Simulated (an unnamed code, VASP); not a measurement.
## Zr (Zr strained to the junction's net) in two plane-wave programs

One calculation is typed for both programs; each brings its own data sets. How far apart do they land? The structure shown is the end of the unnamed-code relaxation below.

Main program and level: unnamed code; plane waves, with VASP 6.6.1 beside it; PBE.

### Step 1. Starting point

The structure is hexagonal, space group P6_3/mmc (No. 194). The conventional cell has a = 3.274 Å, b = 3.274 Å, c = 5.124 Å, α = 90.00°, β = 90.00°, γ = 120.00°. Zr has 12 Zr at 3.18 to 3.27 Å nearest.

### Step 2. The unnamed code: relaxation, PBE

The unnamed code runs on its default PAW (the set named soft_2) files.

This run makes the geometry at which the two programs are then compared.

input.yaml reads:

```yaml
crystal:
  lattice:
    - [3.274, 0.0, 0.0]
    - [-1.637, 2.835367172, 0.0]
    - [0.0, 0.0, 5.1207009288]
  atoms:
    - { symbol: Zr, position: [0.0, 0.0, 0.0] }
    - { symbol: Zr, position: [0.3333333333, 0.6666666667, 0.5] }
kpoints:
  mp_grid: { grid: [12, 12, 6] }
scf:
  occupations: { method: fermi_dirac, width: 0.1 }
  max_iter: 150
hamiltonian:
  xc: pbe
relax:
  f_tol: 0.01
  max_steps: 40
  cell: { fix: [a, b, angles] }
```

Command:

```console
$ dft run input.yaml --threads 4 --pin off --max-ram 12288MiB --backend cpu --events-out ev --progress --plain --runs-dir out
```

Numbers of over 12 decimals in the logs are rounded to 6 here.

What it wrote:

```text
Engine: dft, aarch64-unknown-linux-gnu
Pseudopotentials: kind: paw
Pseudopotential: Zr, paw, valence charge 12, recommended cutoff 420 eV (normal), Zr.paw
Functional definition: PBE
  parameter kappa = 0.804
  parameter beta = 0.066725
  exchange = pbe_x(kappa = kappa, mu = beta*pi^2/3)
  correlation = pbe_c(beta = beta)
Crystal: 2 atoms, lattice volume = 47.535 Å³
Basis set: ecut = 420 eV, 953 PW (Γ), exchange–correlation on 48×48×72 points (8 copies of the dense FFT grid, shifted against one another)
Bands: 16, of which v1, the nominal top of the filled ones, is band 12 counted from 1 (11 counted from 0)
Symmetry: 24 space group operations
Space group: P63/mmc (ITA 194), of the structure as read, at distance tolerance 3.6e-5 Å
k-points: 76 of 864
Non-local potential: Zr, projectors of the file, l = 0: 3, l = 1: 2, l = 2: 2, l = 3: 2
PAW form: soft (Blöchl's): semilocal exchange-correlation on the pseudo side does not see the compensation charge
PAW one-centre angular grid: Zr, 590 points (default); XC on 64 Gauss nodes
Initial density: superposition of atomic densities (neutral atoms: chi_scale 0, normalization atom), corrected by the library's trained network
Initial wavefunctions: pseudopotential atomic-orbital guess
Functional: x = pbe(κ = 0.804, μ = 0.219515), c = pbe(β = 0.066725)
SCF iter   1: F=—  HF=-8367.697667 eV  |F-HF|=—  |Δ(HF+E_count)|=         —  Δρ=2.91e-3  dr2=1.79e-3  ethr=1.77e-3  ⟨swp⟩=5.0  Hψ=11343  notcnv=0
automatic band count: the SCF goes on with 20 bands, as 16 were too few: the levels above may hold too much charge
preconditioner: auto → none  [metal: Δε(μ)=0.039 eV  Ē_g=4.824 eV  σ=0.100 eV  W_gap=0.10  n_scr=8 (ndim 8)  ℏωp=15.2 eV  f_vac=0.000  D(μ)=2.08/eV (n_scr^D=22)  sad-step TF]
SCF iter   2: F=—  HF=-8367.696762 eV  |F-HF|=—  |Δ(HF+E_count)|=   9.05e-4  Δρ=1.73e-3  dr2=6.82e-4  ethr=7.48e-6  ⟨swp⟩=2.8  Hψ=2930  notcnv=0  defer=1
SCF iter   3: F=—  HF=-8367.697044 eV  |F-HF|=—  |Δ(HF+E_count)|=   2.82e-4  Δρ=2.76e-4  dr2=1.67e-5  ethr=2.84e-6  ⟨swp⟩=2.9  Hψ=2406  notcnv=0  defer=1
SCF iter   4: F=—  HF=-8367.697034 eV  |F-HF|=—  |Δ(HF+E_count)|=   1.03e-5  Δρ=7.56e-5  dr2=9.73e-7  ethr=6.96e-8  ⟨swp⟩=2.9  Hψ=2497  notcnv=0  defer=1
iter 5 did not close the SCF: its close was put off for the readings that it lacked (scf_convergence_deferred on its scf_iter line)
SCF iter   5: F=-8367.697034 eV  HF=-8367.697034 eV  |F-HF|=9.06e-10  |Δ(HF+E_count)|=   1.23e-7  Δρ=1.40e-5  dr2=4.20e-8  ethr=4.05e-9  ⟨swp⟩=1.8  Hψ=1730  notcnv=0  defer=1
SCF iter   6: F=-8367.697034 eV  HF=-8367.697034 eV  |F-HF|=3.64e-12  |Δ(HF+E_count)|=   6.41e-9  Δρ=1.15e-6  dr2=2.01e-10  ethr=1.75e-10  ⟨swp⟩=2.0  Hψ=4743  notcnv=0
SCF 1 converged in 6 iterations: F = -8367.697034 eV  dr2 = 2.01e-10
  greatest PAW one-centre occupation: 0.996 electrons in one spin orbital (limit 2), on the Zr atom at site 1 (counted from 0), in its partial waves of l = 0
relax step   1: F+E_penalty+E_count = -8367.69703385 eV  Δ(F+E_penalty+E_count) = +0.000e0 eV  max|allowed force component| = 6.476e-17 eV/Å  Δτ_max = 0.0000 Å  P = -1.281 GPa  Ω = 47.535 Å³  fix = [a, b, alpha, beta, gamma]  reactions: a -1.970, b -1.970 GPa  (6 SCF iters, dr2 threshold 1.00e-7 eV, accepted)
[...]
relax step   2: F+E_penalty+E_count = -8367.69703493 eV  Δ(F+E_penalty+E_count) = -1.080e-6 eV  max|allowed force component| = 7.517e-17 eV/Å  Δτ_max = 0.0000 Å  P = -1.367 GPa  Ω = 47.578 Å³  energy of the carried Pulay correction = -4.857e-6 eV  fix = [a, b, alpha, beta, gamma]  reactions: a -2.024, b -2.024 GPa  (7 SCF iters, dr2 threshold 2.27e-8 eV, accepted)
[...]
relax step   3: F+E_penalty+E_count = -8367.69703899 eV  Δ(F+E_penalty+E_count) = -4.060e-6 eV  max|allowed force component| = 8.327e-17 eV/Å  Δτ_max = 0.0000 Å  P = -1.337 GPa  Ω = 47.563 Å³  energy of the carried Pulay correction = -3.168e-6 eV  fix = [a, b, alpha, beta, gamma]  reactions: a -2.005, b -2.005 GPa  (6 SCF iters, dr2 threshold 6.45e-9 eV, accepted)
[...]
relax step   4: F+E_penalty+E_count = -8367.69704195 eV  Δ(F+E_penalty+E_count) = -2.959e-6 eV  max|allowed force component| = 7.401e-17 eV/Å  Δτ_max = 0.0000 Å  P = -1.337 GPa  Ω = 47.563 Å³  fix = [a, b, alpha, beta, gamma]  reactions: a -2.005, b -2.005 GPa  stress off target by 2.09e-5 GPa on what of the cell is left free  SCF on the basis re-selected at this cell (its energy is not comparable with the rows above)  (7 SCF iters)
basis re-selected at this cell: Δ(F+E_penalty+E_count) = -2.959e-6 eV, ΔP = +0.000 GPa vs the last step (what re-selecting the basis moved, of the pressure what is left beyond the Pulay correction that the steps carried, after the strain that the cell walked since its last selection, with what the two solves' SCF thresholds leave and, on support functions, any second-order correction that the steps lacked; it is no m [...]
SCF converged after 7 iterations
Free energy (F): -8367.697042 eV
Harris-Foulkes:  -8367.697042 eV  (|F-HF|=3.64e-12)
Internal energy: -8367.626195 eV  (E = F + TS)
E sigma→0 (E₀):  -8367.661618 eV
Entropy (-TS):   -0.070847 eV (-35.424 meV/atom)
Fermi energy:    13.645057 eV
--- Per-component energies (eV) ---
  E_band       = -202.450325
  E_kinetic    = 664.069064
  E_local      = -1274.295205  (includes V_loc(G=0)·N_el)
  E_nonlocal   = 160.918258
  E_hartree    = 394.300746
  E_xc         = -322.478558
  E_vxc        = -380.721303  (∫ρ·V_xc dr)
  E_paw        = -5908.164168  (= ΣΔE_a)
  E_vpaw       = -161.022679  (= ΣTr[D̂ρ^β])
  E_aug_tail   = 0.000049  (compensation charges beyond the density's cutoff)
  E_ewald      = -2081.976380
  E_smearing   = -0.070847  (= −TS)
  E_closure    = -0.000000  (closes the sum)
  Σ components = -8367.697042   (vs F -8367.697042, Δ=0.00e0)
--- Forces (eV/Å), atoms counted from 1 ---
  atom   1  Zr    -0.00000000    -0.00000000    -0.00000000
  atom   2  Zr     0.00000000     0.00000000     0.00000000
  max |Σ_I F_I| component: 1.39e-17 eV/Å
--- Stress (GPa, compression-positive) ---
       -2.005390      -0.000000       0.000000
        0.000000      -2.005390      -0.000000
        0.000000      -0.000000       0.000021
  P = ⅓ Tr σ = -1.3369 GPa (-13.369 kbar)
--- Relaxed structure (3 steps of the walk, 3 accepted, 1 SCFs on fresh bases) ---
  F+E_penalty+E_count = -8367.69704195 eV   max|allowed force component| = 7.401e-17 eV/Å   (the final SCF, on the basis selected at the relaxed cell)
  cell:  # Å, volume = 47.5634 Å³
    - [3.274000, 0, 0]
    - [-1.637000, 2.835367, 0]
    - [0, 0, 5.123717]
  atoms:
    - { symbol: Zr, position: [9.251858539620026e-18, -5.0885221963063406e-17, 0] }
    - { symbol: Zr, position: [0.333333, 0.666667, 0.500000] }
```

Wall time 3.2 s (4 threads of Arm Neoverse V2, shared host); peak memory 0.38 GiB.

The column dr2 measures how far the density is from self-consistency, as an energy; F and HF (Harris–Foulkes) agree once it is small.

### Step 3. VASP: single point, PBE

The same cell, functional, mesh and smearing now go to VASP, with its own data sets.

Lines of VASP's logs that name or quote its potential files are left out.

INCAR reads:

```
SYSTEM = Zr
PREC = Accurate
ENCUT = 500
EDIFF = 1E-06
NELM = 120
ISMEAR = -1
SIGMA = 0.1
LREAL = .FALSE.
ALGO = Normal
GGA = PE
NBANDS = 18
LASPH = .TRUE.
LORBIT = 11
LWAVE = .FALSE.
LCHARG = .FALSE.
ISIF = 2
GGA_COMPAT = .FALSE.
```

POSCAR reads:

```
Zr
1.0
    3.2740000000      0.0000000000      0.0000000000
   -1.6370000000      2.8353671720      0.0000000000
    0.0000000000      0.0000000000      5.1237172590
Zr
2
Direct
    0.0000000000      0.0000000000      0.0000000000
    0.3333333333      0.6666666667      0.5000000000
```

KPOINTS reads:

```
Automatic mesh
0
Gamma
12 12 6
0 0 0
```

Potentials, in the order of the species: Zr_sv (PBE family, release 64).

Command:

```console
$ mpirun -np 1 vasp_std
```

What it wrote:

```text
[banner, memory and clock lines left out]
running    1 mpi-ranks, on    1 nodes
 distrk:  each k-point on    1 cores,    1 groups
 distr:  one band on    1 cores,    1 groups

 POSCAR found type information on POSCAR Zr
 POSCAR found :  1 types and       2 ions
 LDA part: xc-table for (Slater+PW92), standard interpolation
 POSCAR, INCAR and KPOINTS ok, starting setup
 FFT: planning ... GRIDC
 FFT: planning ... GRID_SOFT
 FFT: planning ... GRID
 WAVECAR not read
 entering main loop
       N       E                     dE             d eps       ncg     rms          rms(c)
DAV:   1     0.215543952071E+03    0.21554E+03   -0.13121E+04  2736   0.129E+03
DAV:   2    -0.431233999301E+01   -0.21986E+03   -0.21618E+03  3292   0.369E+02
DAV:   3    -0.174925008718E+02   -0.13180E+02   -0.13041E+02  4884   0.693E+01
DAV:   4    -0.177978506681E+02   -0.30535E+00   -0.30494E+00  3280   0.102E+01
DAV:   5    -0.178062902809E+02   -0.84396E-02   -0.84360E-02  4110   0.125E+00    0.137E+01
DAV:   6    -0.171832723047E+02    0.62302E+00   -0.99009E-01  2948   0.779E+00    0.533E+00
DAV:   7    -0.170610684999E+02    0.12220E+00   -0.62702E-01  3830   0.541E+00    0.113E+00
DAV:   8    -0.170669309311E+02   -0.58624E-02   -0.42525E-02  3578   0.151E+00    0.286E-01
DAV:   9    -0.170670886989E+02   -0.15777E-03   -0.19434E-03  3348   0.411E-01    0.377E-02
DAV:  10    -0.170670360915E+02    0.52607E-04   -0.49679E-05  3742   0.439E-02    0.256E-02
DAV:  11    -0.170670349439E+02    0.11476E-05   -0.11979E-05  3110   0.394E-02    0.442E-03
DAV:  12    -0.170670349458E+02   -0.19054E-08   -0.46966E-07  1760   0.505E-03
   1 F= -.17067035E+02 E0= -.17031620E+02  d E =-.708291E-01
```

Parts of OUTCAR (step 3):

```text
ion  position               nearest neighbor table
   1  0.000  0.000  0.000-   2 3.18   2 3.18   2 3.18   2 3.18   2 3.18   2 3.18
   2  0.333  0.667  0.500-   1 3.18   1 3.18   1 3.18   1 3.18   1 3.18   1 3.18

  LATTYP: Found a hexagonal cell.
 ALAT       =     3.2740000000
 C/A-ratio  =     1.5649716735

 Subroutine GETGRP returns: Found 24 space group operations
 (whereof 12 operations were pure point group operations)

The static configuration has the point symmetry D_3h.
 The point group associated with its full space group is D_6h.

 Found     76 irreducible k-points:

   k-points           NKPTS =     76   k-points in BZ     NKDIM =     76   number of bands    NBANDS=     18

   dimension x,y,z NGX =    24 NGY =   24 NGZ =   40
   dimension x,y,z NGXF=    48 NGYF=   48 NGZF=   80

   ENCUT  =  500.0 eV  36.75 Ry    6.06 a.u.   5.97  5.97  9.34*2*pi/ulx,y,z

   NELECT =      24.0000    total number of electrons

 k-points in reciprocal lattice and weights: Automatic mesh
   0.00000000  0.00000000  0.00000000       0.001
   0.08333333  0.00000000  0.00000000       0.007
   0.16666667  0.00000000  0.00000000       0.007
   0.25000000  0.00000000  0.00000000       0.007
   0.33333333  0.00000000  0.00000000       0.007
   0.41666667  0.00000000  0.00000000       0.007
   0.50000000  0.00000000  0.00000000       0.003
   0.08333333  0.08333333  0.00000000       0.007
   0.16666667  0.08333333  0.00000000       0.014
[...]
0.33333333  0.25000000  0.50000000       0.014
   0.33333333  0.33333333  0.50000000       0.002

 average (electrostatic) potential at core
       1 -74.9258       2 -74.9258

 E-fermi :   8.7403

 k-point     1 :       0.0000    0.0000    0.0000
  band No.  band energies     occupation
    ...
      6     -17.6714      2.00000
      7     -17.6714      2.00000
      8     -17.6517      2.00000
      9       3.1415      2.00000
     10       5.7919      2.00000
     11       9.5863      0.00042
     12       9.5863      0.00042
     13       9.9093      0.00002
     14       9.9956      0.00001
     15      10.2981      0.00000
    ...

 k-point     2 :       0.0833    0.0000    0.0000
  band No.  band energies     occupation
    ...
      6     -17.7143      2.00000
      7     -17.6763      2.00000
      8     -17.6612      2.00000
      9       3.3288      2.00000
     10       5.9589      2.00000
     11       9.1789      0.02460
     12       9.5973      0.00038
     13       9.7587      0.00008
     14      10.1246      0.00000
     15      10.2405      0.00000
    ...

 k-point     3 :       0.1667    0.0000    0.0000
  band No.  band energies     occupation
    ...
      8     -17.6898      2.00000
      9       3.8572      2.00000
     10       6.3842      2.00000
     11       8.5976      1.61289
     12       8.7573      0.91487
     13       9.7726      0.00007
     14      10.2126      0.00000
     15      10.2643      0.00000
     16      10.3018      0.00000
     17      10.7110      0.00000
    ...

  Total       -0.5851834     -0.5851834      0.0093664      0.0000000     -0.0000000      0.0000000
  in kB      -19.7119418    -19.7119418      0.3155086      0.0000000     -0.0000000      0.0000000
  external PRESSURE =     -13.0361250 kB  Pullay stress =       0.0000000 kB

  energy-cutoff  :      500.00
  volume of cell :       47.56
      direct lattice vectors                 reciprocal lattice vectors
     3.274000000  0.000000000  0.000000000     0.305436775  0.176344004  0.000000000
    -1.637000000  2.835367172  0.000000000     0.000000000  0.352688008  0.000000000
     0.000000000  0.000000000  5.123717259     0.000000000  0.000000000  0.195170801

 POSITION                                       TOTAL-FORCE (eV/Angst)
 -----------------------------------------------------------------------------------
      0.00000      0.00000      0.00000        -0.000000      0.000000      0.000000
     -0.00000      1.89024      2.56186         0.000000     -0.000000      0.000000
 -----------------------------------------------------------------------------------
    total drift:                                0.000000     -0.000000     -0.000000

  FREE ENERGIE OF THE ION-ELECTRON SYSTEM (eV)
  ---------------------------------------------------
  free  energy   TOTEN  =       -17.0670349458 eV

  energy  without entropy=      -16.9962058213  energy(sigma->0) =      -17.03162038

 total charge
# of ion       s       p       d       tot
------------------------------------------
    1        2.230   5.959   1.604   9.793
    2        2.230   5.959   1.604   9.793
--------------------------------------------------
tot          4.459  11.918   3.208  19.586

[... 3 further parts left out ...]
```

The run ends at a pressure of -1.30 GPa.

### Step 4. Comparison

Known differences besides the potentials themselves: the cutoff is 420 eV in the unnamed code and 500 eV in VASP; the unnamed code's pressure holds a Pulay correction, VASP's none. Total energies have different zeros and are not compared.

Both answers:

```tsv
quantity	unnamed code	VASP	difference
pressure (GPa)	-1.34	-1.30	-0.03
```

### Step 5. What came out

```yaml
difference_in_pressure_single_point_pbe: -0.033 GPa
```

**Reading.** The difference in pressure is -0.033 GPa (single point, PBE), within the 1 GPa picked in this series as the mark of a large difference. Such differences can come from data sets, numerical settings and the points named under the comparisons, not from the functional's error against experiment.

[Lines on the potential files, build, host, timing and source positions are cut from VASP's logs without a mark.]

[Logs are printed without paths, hosts, clocks, repeated set-up lines and the standing remarks that a program may print on its own settings, such as how far it seeks lower states.]

[Hosts, paths, dates, database ids (printed as entryN), source tags and the programs' standing remarks are cut or masked in the printed files.]

[VASP runs that did not converge can be left out without a line of their own.]
